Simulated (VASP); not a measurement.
OSZICAR of a VASP run on Cl:

File OSZICAR:
```
       N       E                     dE             d eps       ncg     rms           ort
SDA:   1    -0.462589522795E+00   -0.46259E+00    0.00000E+00     8   0.243E-01   0.000E+00
SDA:   2    -0.505031036636E+00   -0.42442E-01   -0.42505E-01     8   0.114E+02  -0.552E-04
CGA:   3    -0.119653850199E+01   -0.69151E+00   -0.19607E+01     8   0.221E+00   0.170E+00
CGA:   4    -0.128886315763E+01   -0.92325E-01   -0.92282E-01     8   0.938E-01   0.279E-03
CGA:   5    -0.131049057904E+01   -0.21627E-01   -0.21640E-01     8   0.381E-01  -0.161E-04
CGA:   6    -0.132149661111E+01   -0.11006E-01   -0.11006E-01     8   0.122E-01   0.128E-04
CGA:   7    -0.132467268959E+01   -0.31761E-02   -0.31765E-02     8   0.395E-02   0.164E-04
CGA:   8    -0.132593737183E+01   -0.12647E-02   -0.12648E-02     8   0.122E-02  -0.412E-05
CGA:   9    -0.132631852900E+01   -0.38116E-03   -0.38118E-03     8   0.431E-03  -0.147E-05
CGA:  10    -0.132643494269E+01   -0.11641E-03   -0.11645E-03     8   0.123E-03   0.133E-05
CGA:  11    -0.132647717660E+01   -0.42234E-04   -0.42265E-04     8   0.402E-04  -0.691E-06
CGA:  12    -0.132649139301E+01   -0.14216E-04   -0.14246E-04     8   0.153E-04  -0.516E-06
CGA:  13    -0.132649619040E+01   -0.47974E-05   -0.47954E-05     8   0.489E-05   0.236E-06
CGA:  14    -0.132649809680E+01   -0.19064E-05   -0.19072E-05     8   0.190E-05  -0.283E-08
CGA:  15    -0.132649877629E+01   -0.67950E-06   -0.68034E-06     8   0.767E-06  -0.659E-08
   1 F= -.13264988E+01 E0= -.13264988E+01  d E =-.643154E-19  mag=     1.0000
```

Problem. Which electronic solver shows in the log?

Solution. It is steepest descent (the opening step of the all-band solvers) and then all-band conjugate gradients (ALGO = All or Conjugate). The INCAR had ALGO = All.

Problem. How was spin treated?

Solution. Collinear spin (ISPIN = 2): the summary line carries one mag value, 1.00 μB in the cell.

Problem. Can the final energy be trusted as converged?

Solution. The calculation finished and met its thresholds. It stopped with EDIFF = 1E-6, NELM = 200 (HSE06 screened hybrid, plane waves, VASP's PBE PAW potentials (set 64)). Meeting them does not by itself prove that the orbital occupation is the lowest one.

The cell is a free atom in a box. The total moment is imposed (NUPDOWN = 1): one unpaired electron, as in the doublet ground state of Cl.
